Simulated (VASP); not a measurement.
Given:

```
CELL_PARAMETERS angstrom
      0.00000     3.16418     3.16418
      3.16418     0.00000     3.16418
      3.16418     3.16418     0.00000
ATOMIC_POSITIONS crystal
  Mg 0.25000 0.25000 0.25000
  Mg 0.75000 0.75000 0.75000
  Si 0.00000 0.00000 0.00000
```

Level of theory: r2SCAN meta-GGA, VASP's PBE PAW potentials (set 64) (plane waves; VASP). Numerical set-up: 400 eV cut-off, 7×7×7 Γ-centred mesh, tetrahedra with Blöchl corrections, potentials Mg Si.

**Question.** Predict the energy per atom (σ→0), band gap (over mesh and band path) with the smallest direct gap where there is one.

**Answer.** 
The band gap (over mesh and band path) is 0.44 eV and the smallest direct gap (over mesh and band path) is 2.49 eV. The energy per atom (σ→0) is -5.893 eV/atom.

The compound is Mg2Si in the antifluorite structure. It was relaxed first.
